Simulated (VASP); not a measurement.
**NaLaS₂ (strained I-III-VI2 or I-V-VI2 ordering on rocksalt lattice): a PBE single-point calculation in VASP**

INCAR

```
LREAL = .FALSE.
EDIFF = 1E-7
LELF = .TRUE.
ISIF = 2
NBANDS = 23
LCHARG = .TRUE.
PREC = Accurate
NSW = 0
SIGMA = 0.02
ENCUT = 520
LASPH = .TRUE.
NELM = 120
ISMEAR = -1
LWAVE = .FALSE.
IBRION = -1
GGA = PE
```

KPOINTS

```
KPOINTS created by Atomic Simulation Environment
0
Gamma
8 8 8
0 0 0
```

KPOINTS_OPT

```
special points
10
Reciprocal
0.0000000000 0.0000000000 0.0000000000 1
0.5000000000 0.5000000000 0.5000000000 1
0.8106765350 0.1893234650 0.5000000000 1
0.5000000000 -0.1893234650 0.1893234650 1
0.5000000000 0.0000000000 0.0000000000 1
0.3446617325 -0.3446617325 0.0000000000 1
0.6553382675 0.0000000000 0.3446617325 1
0.5000000000 0.0000000000 0.5000000000 1
-0.0885420000 -0.0052080000 0.0833330000 1
0.0000000000 0.5000000000 0.5000000000 1
```

POSCAR

```
Na La S
 1.0000000000000000
     2.1229250285726300    1.2256713367158021    6.6485835590000004
    -2.1229250285726300    1.2256713367158021    6.6485835590000004
     0.0000000000000000   -2.4513426734316042    6.6485835590000004
 Na  La  S
   1   1   2
Cartesian
  2.1229250285726300  1.2256713367158019  6.6485835589999986
  0.0000000000000000  0.0000000000000001  9.9728753384999980
  0.0000000000000000 -0.0000000000000000  4.8858188668380915
 -0.0000000000000000 -0.0000000000000000 15.0599318101619080
```

VASP ran with the recommended PBE PAW datasets (30 valence electrons in the cell).

Command

```
mpirun -np 1 vasp_std
```

From OUTCAR

```
k-points           NKPTS =     65   k-points in BZ     NKDIM =     65   number of bands    NBANDS=     23

   NELECT =      30.0000    total number of electrons

   dimension x,y,z NGX =    54 NGY =   54 NGZ =   54
   dimension x,y,z NGXF=   108 NGYF=  108 NGZF=  108

  energy-cutoff  :      520.00
  volume of cell :      103.80
      direct lattice vectors                 reciprocal lattice vectors
     2.122925029  1.225671337  6.648583559     0.235524097  0.135979901  0.050135992
    -2.122925029  1.225671337  6.648583559    -0.235524097  0.135979901  0.050135992
     0.000000000 -2.451342673  6.648583559     0.000000000 -0.271959801  0.050135992

 k-points in reciprocal lattice and weights: KPOINTS created by Atomic Simulation Env
   0.00000000  0.00000000  0.00000000       0.002
   0.12500000  0.00000000  0.00000000       0.012
   0.25000000  0.00000000  0.00000000       0.012
   0.37500000  0.00000000  0.00000000       0.012
   0.50000000  0.00000000  0.00000000       0.006
   0.12500000  0.12500000  0.00000000       0.012
   0.25000000  0.12500000  0.00000000       0.023
   0.37500000  0.12500000  0.00000000       0.023
   ...

 E-fermi :   3.4514

 k-point     1 :       0.0000    0.0000    0.0000
  band No.  band energies     occupation
      1     -27.9640      2.00000
      2     -19.2120      2.00000
      3     -19.1985      2.00000
      4     -19.1985      2.00000
      5     -12.0202      2.00000
      6     -11.5380      2.00000
      7     -11.5380      2.00000
      8      -7.7336      2.00000
      9      -6.7618      2.00000
     10       0.5687      2.00000
     11       1.5999      2.00000
     12       1.5999      2.00000
     13       2.9450      2.00000
     14       2.9450      2.00000
     15       2.9790      2.00000
     16       6.6592      0.00000
     17       6.7811      0.00000
     18       6.7811      0.00000
     19       6.8863      0.00000
     20       6.8863      0.00000
     21       7.0589      0.00000
     22       7.0975      0.00000
     23       7.3250      0.00000

 k-point     2 :       0.1250    0.0000    0.0000
  band No.  band energies     occupation
      1     -27.9587      2.00000
      2     -19.2117      2.00000
      3     -19.1998      2.00000
      4     -19.1988      2.00000
      5     -11.9866      2.00000
      6     -11.6518      2.00000
      7     -11.5545      2.00000
      8      -7.5925      2.00000
      9      -6.8453      2.00000
     10       0.7381      2.00000
     11       1.5611      2.00000
     12       1.6530      2.00000
     13       2.5270      2.00000
     14       2.8605      2.00000
     15       3.0102      2.00000
     16       6.4023      0.00000
     17       6.7519      0.00000
     18       6.8365      0.00000
     19       6.9049      0.00000
     20       6.9425      0.00000
     21       7.1423      0.00000
     22       7.1513      0.00000
     23       7.1896      0.00000

 k-point     3 :       0.2500    0.0000    0.0000
  band No.  band energies     occupation
      1     -27.9459      2.00000
      2     -19.2110      2.00000
      3     -19.2027      2.00000
      4     -19.1995      2.00000
      5     -11.9374      2.00000
      6     -11.8636      2.00000
      7     -11.5940      2.00000
      8      -7.3428      2.00000
      9      -6.9732      2.00000
     10       1.0369      2.00000
     11       1.6682      2.00000
     12       1.7345      2.00000
     13       1.7956      2.00000
     14       2.7389      2.00000
     15       2.8687      2.00000
     16       6.2363      0.00000
     17       6.7307      0.00000
     18       6.7627      0.00000
     19       6.9193      0.00000
     20       6.9210      0.00000
     21       7.0034      0.00000
     22       7.0555      0.00000
     23       7.1803      0.00000

 k-point     4 :       0.3750    0.0000    0.0000
  band No.  band energies     occupation
      1     -27.9331      2.00000
      2     -19.2103      2.00000
      3     -19.2057      2.00000
      4     -19.2002      2.00000
      5     -12.1326      2.00000
      6     -11.7965      2.00000
      7     -11.6329      2.00000
      8      -7.3987      2.00000
      9      -6.8113      2.00000
     10       1.0946      2.00000
     11       1.3014      2.00000
     12       1.7339      2.00000
     13       2.0841      2.00000
     14       2.5205      2.00000
     15       2.7318      2.00000
     16       6.1963      0.00000
     17       6.7335      0.00000
     18       6.7342      0.00000
     19       6.8480      0.00000
     20       6.9009      0.00000
     21       6.9332      0.00000
     22       7.0563      0.00000
     23       7.2061      0.00000

 k-point     5 :       0.5000    0.0000    0.0000
  band No.  band energies     occupation
      1     -27.9278      2.00000
      2     -19.2100      2.00000
      3     -19.2069      2.00000
      4     -19.2005      2.00000
      5     -12.2172      2.00000
      6     -11.7566      2.00000
      7     -11.6488      2.00000
      8      -7.4721      2.00000
      9      -6.6970      2.00000
     10       0.8873      2.00000
     11       1.5918      2.00000
     12       1.7117      2.00000
     13       1.7836      2.00000
     14       2.6182      2.00000
     15       2.7567      2.00000
     16       6.1899      0.00000
     17       6.7258      0.00000
     18       6.7406      0.00000
     19       6.8208      0.00000
     20       6.8961      0.00000
     21       6.9399      0.00000
     22       7.0629      0.00000
     23       7.2206      0.00000

 k-point     6 :       0.1250    0.1250    0.0000
  band No.  band energies     occupation
      1     -27.9587      2.00000
      2     -19.2117      2.00000
      3     -19.1998      2.00000
      4     -19.1988      2.00000
      5     -11.9871      2.00000
      6     -11.6517      2.00000
      7     -11.5545      2.00000
      8      -7.5842      2.00000
      9      -6.8544      2.00000
     10       0.7703      2.00000
     11       1.5566      2.00000
     12       1.6553      2.00000
     13       2.4671      2.00000
     14       2.8647      2.00000
     15       3.0236      2.00000
     16       6.3860      0.00000
     17       6.7463      0.00000
     18       6.8449      0.00000
     19       6.9078      0.00000
     20       6.9362      0.00000
     21       7.1081      0.00000
     22       7.1551      0.00000
     23       7.2227      0.00000

 k-point     7 :       0.2500    0.1250    0.0000
  band No.  band energies     occupation
      1     -27.9497      2.00000
      2     -19.2112      2.00000
      3     -19.2017      2.00000
      4     -19.1994      2.00000
      5     -11.9294      2.00000
      6     -11.8192      2.00000
      7     -11.5936      2.00000
      8      -7.3607      2.00000
      9      -6.9880      2.00000
     10       1.0286      2.00000
     11       1.5864      2.00000
     12       1.6316      2.00000
     13       2.1211      2.00000
     14       2.6122      2.00000
     15       2.9801      2.00000
     16       6.2978      0.00000
     17       6.6918      0.00000
     18       6.8449      0.00000
     19       6.8723      0.00000
     20       6.9527      0.00000
     21       6.9770      0.00000
     22       7.0942      0.00000
     23       7.3659      0.00000

 k-point     8 :       0.3750    0.1250    0.0000
  band No.  band energies     occupation
      1     -27.9369      2.00000
      2     -19.2105      2.00000
      3     -19.2044      2.00000
      4     -19.2004      2.00000
      5     -12.0285      2.00000
      6     -11.8395      2.00000
      7     -11.6576      2.00000
      8      -7.2661      2.00000
      9      -6.9662      2.00000
     10       1.1641      2.00000
     11       1.3208      2.00000
     12       1.8529      2.00000
     13       2.0142      2.00000
     14       2.4780      2.00000
     15       2.7256      2.00000
     16       6.2900      0.00000
     17       6.6141      0.00000
     18       6.7795      0.00000
     19       6.8713      0.00000
     20       6.9085      0.00000
     21       6.9537      0.00000
     22       7.0360      0.00000
     23       7.3515      0.00000

 ...

  Total       -0.3595759     -0.3595759     -0.1633754      0.0000000      0.0000000     -0.0000000
  in kB       -5.5502449     -5.5502449     -2.5217860      0.0000000      0.0000000     -0.0000000
  external PRESSURE =      -4.5407586 kB  Pullay stress =       0.0000000 kB

 POSITION                                       TOTAL-FORCE (eV/Angst)
 -----------------------------------------------------------------------------------
      0.00000      0.00000      0.00000        -0.000000      0.000000     -0.000000
      0.00000      0.00000      9.97288         0.000000      0.000000     -0.000000
      0.00000      0.00000      4.88582         0.000000      0.000000     -0.071165
      0.00000      0.00000     15.05993         0.000000     -0.000000      0.071165
 -----------------------------------------------------------------------------------
    total drift:                               -0.000000     -0.000000      0.000000

  FREE ENERGIE OF THE ION-ELECTRON SYSTEM (eV)
  ---------------------------------------------------
  free  energy   TOTEN  =       -21.8900455513 eV

  energy  without entropy=      -21.8900455513  energy(sigma->0) =      -21.89004555
```

```json
{
  "gap between bands v and c": "2.59 eV",
  "least direct gap": "2.99 eV",
  "pressure": "-0.5 GPa",
  "largest force": "0.07 eV/Å"
}
```

Band v is the last that the valence electrons fill when counted band by band, and c is the next.

The run took about 8.4 min on one core of a shared host (Intel Xeon Platinum 8488C) and held 0.52 GiB at most.
